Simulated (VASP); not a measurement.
# TiCl2 (Fm-3m) in VASP: settings compared, part 2 of 2

VASP 6.6.1.

**4. Single point, r2SCAN**

This run uses another cell than the first one, of 19.07 Å³/atom, 1.046 times its volume.

Contents of POSCAR:

```
TiCl2
1.0
    0.0000000000      3.0585208701      3.0585208701
    3.0585208701      0.0000000000      3.0585208701
    3.0585208701      3.0585208701      0.0000000000
Ti Cl
1 2
Direct
    0.0000000000      0.0000000000      0.0000000000
    0.2500000000      0.2500000000      0.2500000000
    0.7500000000      0.7500000000      0.7500000000
```

Contents of INCAR.step1:

```
SYSTEM = TiCl2
  ALGO = Normal
  EDIFF = 1E-4
  ENCUT = 520
  GGA = PE
  ISMEAR = 0
  LASPH = .True.
  LCHARG = .False.
  LREAL = .False.
  LWAVE = .True.
  NBANDS = 20
  NELM = 60
  PREC = Accurate
  SIGMA = 0.02
```

Contents of INCAR.step2:

```
SYSTEM = TiCl2
  ALGO = Normal
  EDIFF = 1E-6
  ENCUT = 520
  ISIF = 2
  ISMEAR = 0
  ISTART = 1
  LASPH = .True.
  LCHARG = .True.
  LELF = .True.
  LMIXTAU = .True.
  LREAL = .False.
  LVHAR = .True.
  LWAVE = .False.
  METAGGA = R2SCAN
  NBANDS = 20
  NELM = 60
  PREC = Accurate
  SIGMA = 0.02
```

Contents of KPOINTS:

```
k-points
0
Gamma
  8 8 8
  0 0 0
```

On the command line:

```sh
cat potpaw_PBE.64/Ti_sv/POTCAR potpaw_PBE.64/Cl/POTCAR > POTCAR
cp INCAR.step1 INCAR
mpirun -np 1 vasp_std > vasp.out
cp INCAR.step2 INCAR
mpirun -np 1 vasp_std > vasp.out
```

Run time: 75 s. Hardware: 1 thread of AMD EPYC 9R45 (Zen 5), shared host; peak memory 0.17 GiB.

Results (log left out):

- Free energy: -28.5019 eV
- Pressure: 1.2 GPa
- Band gap on the k mesh: none (metal or under the smearing width)

Levels at points of the mesh, in eV from the Fermi level:
| k point | band 9 | band 10 | band 11 | band 12 | band 13 | band 14 | band 15 | band 16 | band 17 | band 18 |
| --- | --- | --- | --- | --- | --- | --- | --- | --- | --- | --- |
| (0.00, 0.00, 0.00) | -7.38 | -4.36 | -4.36 | -4.36 | -0.39 | -0.39 | 2.23 | 2.23 | 2.23 | 2.89 |
| (0.50, 0.00, 0.00) | -6.43 | -6.16 | -5.91 | -5.91 | -0.02 | -0.02 | 0.95 | 1.93 | 1.93 | 5.31 |
| (0.50, 0.50, 0.00) | -7.50 | -4.42 | -4.42 | -3.44 | -0.46 | 0.26 | 0.97 | 1.41 | 1.41 | 4.16 |

Caveat: the PAW data sets were made with another functional, which shifts forces and pressure a little; semilocal functionals often make such compounds metallic where correlation or magnetic order opens a gap, which also shifts bond lengths.

**5. Single point, PBEsol+U**

This run uses another cell than the first one, of 19.07 Å³/atom, 1.046 times its volume.

Contents of INCAR:

```
ALGO = Normal ; EDIFF = 1E-6
ENCUT = 520 ; GGA = PS
ISIF = 2 ; ISMEAR = 0
LASPH = True ; LCHARG = False
LDAU = True ; LDAUJ = 0 0
LDAUL = 2 -1 ; LDAUPRINT = 1
LDAUTYPE = 2 ; LDAUU = 4 0
LMAXMIX = 4 ; LREAL = False
LWAVE = False ; NBANDS = 20
NELM = 150 ; PREC = Accurate
SIGMA = 0.05
```

Contents of KPOINTS:

```
k-points
0
Gamma
  8 8 8
```

POSCAR is that of step 4.

On the command line:

```sh
cat potpaw_PBE.64/Ti_sv/POTCAR potpaw_PBE.64/Cl/POTCAR > POTCAR
mpirun -np 1 vasp_std > vasp.out
```

Run time: 17 s. Hardware: 1 thread of AMD EPYC 9R45 (Zen 5), shared host; peak memory 0.16 GiB.

Results (log left out):

```yaml
Free_energy: -12.5071 eV
Pressure: 0.7 GPa
Band_gap_on_the_k_mesh: none (metal or under the smearing width)
```

Levels at points of the mesh, in eV from the Fermi level:
```tsv
k point	band 11	band 12	band 13	band 14	band 15	band 16
(0.00, 0.00, 0.00)	-3.96	-3.96	-0.46	-0.46	2.19	2.82
(0.50, 0.00, 0.00)	-5.54	-5.54	0.02	0.02	1.50	2.40
(0.50, 0.50, 0.00)	-3.94	-3.04	-0.61	0.22	1.49	1.93
```

Eigenvalues of the final occupation matrices:
```tsv
site	spin	trace	eigenvalues
site 1 d	1	0.92	0.07 0.07 0.07 0.35 0.35
site 1 d	2	0.92	0.07 0.07 0.07 0.35 0.35
```

Caveat: the PAW data sets were made with another functional, which shifts forces and pressure a little; U without spin polarisation on a metal has little footing.

**6. Relaxation of cell and atoms, PBEsol**

This run uses another cell than the first one, of 19.07 Å³/atom, 1.046 times its volume.

Contents of INCAR:

```
PREC = Accurate ; ENCUT = 600
EDIFF = 1E-7 ; ISMEAR = 0
SIGMA = 0.02 ; LREAL = F
LASPH = T ; NELM = 60
ALGO = Normal ; ISIF = 3
LWAVE = F ; LCHARG = F
GGA = PS ; IBRION = 2
NSW = 80 ; EDIFFG = -0.01
```

Contents of KPOINTS:

```
Automatic mesh
0
Gamma
  8 8 8
```

POSCAR is that of step 5.

Potentials or basis: VASP PAW PBE potentials, release 64 (Ti_sv, Cl).

On the command line:

```sh
cat potpaw_PBE.64/Ti_sv/POTCAR potpaw_PBE.64/Cl/POTCAR > POTCAR
mpirun -np 1 vasp_std > vasp.out
```

OUTCAR:

```text
PREC = Accurate
   ENCUT = 600
   EDIFF = 1E-7
   ISMEAR = 0
   LREAL = F
   LASPH = T
   NELM = 60
   ISIF = 3
   GGA = PS
   IBRION = 2
   NSW = 80
   EDIFFG = -0.01

 ion  position               nearest neighbor table
   1  0.000  0.000  0.000-   3 2.65   3 2.65   3 2.65   2 2.65   3 2.65   2 2.65   2 2.65   2 2.65

   2  0.250  0.250  0.250-   1 2.65   1 2.65   1 2.65   1 2.65
   3  0.750  0.750  0.750-   1 2.65   1 2.65   1 2.65   1 2.65

  LATTYP: Found a face centered cubic cell.
 ALAT       =     6.1170417402

  Lattice vectors:

 A1 = (   0.0000000000,   3.0585208701,   3.0585208701)
 A2 = (   3.0585208701,   0.0000000000,   3.0585208701)
 A3 = (   3.0585208701,   3.0585208701,   0.0000000000)

Analysis of symmetry for initial positions (statically):
=====================================================================
 Subroutine PRICEL returns:
 Original cell was already a primitive cell.

 Routine SETGRP: Setting up the symmetry group for a
 face centered cubic supercell.

 Subroutine GETGRP returns: Found 48 space group operations
[... 9 lines left out ...]

 Routine SETGRP: Setting up the symmetry group for a
 face centered cubic supercell.

 Subroutine GETGRP returns: Found 48 space group operations
[... 11 lines left out ...]
                                     Primitive cell

  volume of cell :      57.2222

  direct lattice vectors                    reciprocal lattice vectors
     0.000000000  3.058520870  3.058520870    -0.163477714  0.163477714  0.163477714
     3.058520870  0.000000000  3.058520870     0.163477714 -0.163477714  0.163477714
     3.058520870  3.058520870  0.000000000     0.163477714  0.163477714 -0.163477714

  length of vectors
     4.325401695  4.325401695  4.325401695     0.283151707  0.283151707  0.283151707

  position of ions in fractional coordinates (direct lattice)
     0.000000000  0.000000000  0.000000000
     0.250000000  0.250000000  0.250000000
     0.750000000  0.750000000  0.750000000

  ion indices of the primitive-cell ions
   primitive index   ion index
[... 99 lines left out ...]
   LORBIT       =      0    0 simple, 1 ext, 2 COOP (PROOUT), +10 PAW based schemes
   GGA     = PS    functional components
   LHFCALC =     F    Hartree Fock is set to
   AEXX    =    0.0000 exact exchange contribution
   IVDW    =     0    specifies the selected vdW correction
   LEPSILON=     F    determine dielectric tensor
   LRPA    =     F    only Hartree local field effects (RPA)
 conjugate gradient relaxation of ions
 non-spin polarized calculation
 Gauss-broadening in eV      SIGMA  =   0.02
  energy-cutoff  :      600.00
  volume of cell :       57.22
 maximum number of plane-waves:      1926
   NGX = 17   NGY = 17   NGZ = 17

--------------------------------------- Ionic step        1  -------------------------------------------

 number of electron      25.9999999 magnetization

 Free energy of the ion-electron system (eV)
  ---------------------------------------------------
  ext. energy  EPLUGINS =         0.00000000
  ---------------------------------------------------
  free energy    TOTEN  =       -15.23195737 eV

  energy without entropy =      -15.22935108  energy(sigma->0) =      -15.23065422

------------------------ aborting loop because EDIFF is reached ----------------------------------------

  FORCE on cell =-STRESS in cart. coord.  units (eV):
  Direction    XX          YY          ZZ          XY          YZ          ZX
  --------------------------------------------------------------------------------------
  -------------------------------------------------------------------------------------
  Total       -1.0244197     -1.0244197     -1.0244197     -0.0000000     -0.0000000      0.0000000
  in kB      -28.6829720    -28.6829720    -28.6829720     -0.0000000     -0.0000000      0.0000000
  external PRESSURE =     -28.6829720 kB  Pullay stress =       0.0000000 kB
[... 61 lines left out ...]
--------------------------------------- Ionic step        3  -------------------------------------------

 number of electron      25.9999999 magnetization

 Free energy of the ion-electron system (eV)
  ---------------------------------------------------
  ext. energy  EPLUGINS =         0.00000000
  ---------------------------------------------------
  free energy    TOTEN  =       -15.25417009 eV

  energy without entropy =      -15.25189323  energy(sigma->0) =      -15.25303166

 E-fermi :   7.4788     XC(G=0): -10.5113

 val. band max:        7.4734740842   @ k =   0.5000   0.1250   0.0000
 cond. band min:       7.4889309280   @ k =  -0.1250   0.1250   0.0000
 fundamental gap:      0.0154568438
 Fermi energy:         7.4788257577

 k-point     1 :       0.0000    0.0000    0.0000
  band No.  band energies     occupation
      1     -50.1300      2.00000
      2     -26.5177      2.00000
      3     -26.5177      2.00000
      4     -26.5177      2.00000
      5     -11.1922      2.00000
      6      -8.6550      2.00000
[... 457 lines left out ...]
      4     -26.5224      2.00000
      5      -9.9554      2.00000
      6      -9.8711      2.00000
[... 9 lines left out ...]
     16       8.8676      0.00000
     17       9.0708      0.00000

 [... further k-points ...]
[... 5 lines left out ...]
  --------------------------------------------------------------------------------------
  -------------------------------------------------------------------------------------
  Total        0.0054375      0.0054375      0.0054375      0.0000000     -0.0000000      0.0000000
  in kB        0.1588749      0.1588749      0.1588749      0.0000000     -0.0000000      0.0000000
  external PRESSURE =       0.1588749 kB  Pullay stress =       0.0000000 kB
[... 18 lines left out ...]
  FREE ENERGIE OF THE ION-ELECTRON SYSTEM (eV)
  ---------------------------------------------------
  free  energy   TOTEN  =       -15.2541700880 eV

  energy  without entropy=      -15.2518932335  energy(sigma->0) =      -15.25303166

 reached required accuracy - stopping structural energy minimisation
```

OSZICAR:

```text
N       E                     dE             d eps       ncg     rms          rms(c)
DAV:   1     0.275327829914E+03    0.27533E+03   -0.14079E+04   986   0.173E+03
DAV:   2     0.164045756023E+02   -0.25892E+03   -0.25517E+03  1066   0.422E+02
DAV:   3    -0.152233980274E+02   -0.31628E+02   -0.30944E+02  1386   0.128E+02
[... 30 lines left out ...]
DAV:   4    -0.152540434052E+02    0.10670E-03   -0.16265E-03  1235   0.327E-01    0.803E-02
DAV:   5    -0.152541339934E+02   -0.90588E-04   -0.35681E-04  1544   0.976E-02    0.386E-02
DAV:   6    -0.152541673988E+02   -0.33405E-04   -0.93791E-05  1077   0.633E-02    0.314E-02
DAV:   7    -0.152541700315E+02   -0.26327E-05   -0.47762E-05  1508   0.451E-02    0.276E-03
DAV:   8    -0.152541700880E+02   -0.56559E-07   -0.94968E-07  1178   0.740E-03
   3 F= -.15254170E+02 E0= -.15253032E+02  d E =-.222127E-01
```

CONTCAR:

```text
TiCl2
   1.00000000000000
    -0.0000000000000000    3.0153673877962257    3.0153673877962257
     3.0153673877962257    0.0000000000000000    3.0153673877962257
     3.0153673877962257    3.0153673877962257   -0.0000000000000000
  Ti              Cl
     1     2
Direct
     0.0000000000000000    0.0000000000000000    0.0000000000000000
     0.2500000000000000    0.2500000000000000    0.2500000000000000
     0.7500000000000000    0.7500000000000000    0.7500000000000000

  0.00000000E+00  0.00000000E+00  0.00000000E+00
  0.00000000E+00  0.00000000E+00  0.00000000E+00
  0.00000000E+00  0.00000000E+00  0.00000000E+00
```

It took 60 s on 1 thread of AMD EPYC 9R45 (Zen 5), shared host; peak memory 0.2 GiB.

Results:

```yaml
Free_energy: -15.2542 eV
Relaxed_volume: 18.28 Å³/atom
Relaxed_cell: a = 4.264 Å, b = 4.264 Å, c = 4.264 Å, α = 60.00°, β = 60.00°, γ = 60.00°
Space_group_after_relaxing_to_0.05_Å: Fm-3m (No. 225)
Energy_gained_by_relaxing: 7.4 meV/atom
Ionic_steps: 3
Pressure_after_relaxing: 0.0 GPa
Band_gap_on_the_k_mesh: none (metal or under the smearing width)
```

Step by step:
| step | energy change (eV) | largest force (eV/Å) | pressure (GPa) | volume (Å³) |
| --- | --- | --- | --- | --- |
| 1 | 0.0000 | 0.0000 | -2.87 | 57.22 |
| 2 | -0.0215 | 0.0000 | 0.55 | 54.44 |
| 3 | -0.0222 | 0.0000 | 0.02 | 54.83 |

Final structure:
```cif
data_structure
_symmetry_space_group_name_H-M 'P 1'
_symmetry_Int_Tables_number 1
_cell_length_a 4.2644
_cell_length_b 4.2644
_cell_length_c 4.2644
_cell_angle_alpha 60.000
_cell_angle_beta 60.000
_cell_angle_gamma 60.000
_cell_volume 54.83
loop_
_atom_site_label
_atom_site_type_symbol
_atom_site_fract_x
_atom_site_fract_y
_atom_site_fract_z
_atom_site_occupancy
Ti1 Ti 0.00000 0.00000 0.00000 1
Cl1 Cl 0.25000 0.25000 0.25000 1
Cl2 Cl 0.75000 0.75000 0.75000 1
```

Levels at points of the mesh, in eV from the Fermi level:
```tsv
k point	band 9	band 10	band 11	band 12	band 13	band 14	band 15	band 16	band 17
(0.00, 0.00, 0.00)	-7.22	-3.99	-3.99	-3.99	-0.42	-0.42	2.12	2.12	2.12
(0.50, 0.00, 0.00)	-6.21	-5.92	-5.64	-5.64	-0.05	-0.05	0.72	1.89	1.89
(0.50, 0.50, 0.00)	-7.29	-4.13	-4.13	-3.03	-0.56	0.35	0.73	1.26	1.26
```

Caveat: the PAW data sets were made with another functional, which shifts forces and pressure a little; semilocal functionals often make such compounds metallic where correlation or magnetic order opens a gap, which also shifts bond lengths.

**7. Summary**

| task | level | U | cell | cutoff (eV) | smearing | gap on the mesh (eV) | pressure (GPa) |
| --- | --- | --- | --- | --- | --- | --- | --- |
| single point | PBEsol | - | Fm-3m, 18.23 Å³/atom | 520 | gaussian 0.02 eV | none | 0.1 |
| single point | PBEsol | - | Fm-3m, 19.07 Å³/atom | 520 | gaussian 0.02 eV | none | -2.9 |
| single point | r2SCAN | - | Fm-3m, 19.07 Å³/atom | 520 | gaussian 0.02 eV | none | 1.2 |
| single point | PBEsol+U | Ti d U = 4.0 eV | Fm-3m, 19.07 Å³/atom | 520 | gaussian 0.05 eV | none | 0.7 |
| relaxation of cell and atoms | PBEsol | - | relaxed | 600 | gaussian 0.02 eV | none | 0.0 |

Alike in all rows: potentials or basis VASP PAW PBE potentials, release 64 (Ti_sv, Cl); no spin polarisation; k mesh 8 × 8 × 8.

Every run on the cell as given and a fine mesh finds a metal. The pressure there spans -2.9 GPa (PBEsol) to 1.2 GPa (r2SCAN); a positive pressure means that this level wants a larger cell, a negative one a smaller.

Caveats: the PAW data sets were made with another functional, which shifts forces and pressure a little; semilocal functionals often make such compounds metallic where correlation or magnetic order opens a gap, which also shifts bond lengths (some runs); U without spin polarisation on a metal has little footing (some runs).

Total energies depend on the potentials used, so only differences within one code and one set of settings carry meaning.
